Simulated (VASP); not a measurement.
```yaml
crystal:
  lattice:
    - [-1.97826, 1.97826, 1.97826]
    - [1.97826, -1.97826, 1.97826]
    - [1.97826, 1.97826, -1.97826]
  atoms:
    - { symbol: Pb, position: [0.00000, 0.00000, 0.00000] }
```

Level of theory: r2SCAN meta-GGA with spin-orbit coupling, VASP's PBE PAW potentials (set 64) (plane waves; VASP). Run with 400 eV cut-off, 12×12×12 Γ-centred mesh, Gaussian smearing of 0.050 eV, potentials Pb_d.

Q: The job: Pb (relaxed from the bcc structure, space group Im-3m), 1 atom, r2SCAN+SOC, static run, 400 eV, 12×12×12 Γ-centred mesh. Roughly how much core time does it take on a busy server core?

A: About 7 core-minutes (one run on a shared machine, a rough figure). It had 72 irreducible k-points, 22 bands, up to 1172 plane waves and 17 electronic steps.

The structure was generated: Pb was put into the bcc type (Im-3m), which need not be its known phase. It was relaxed first.
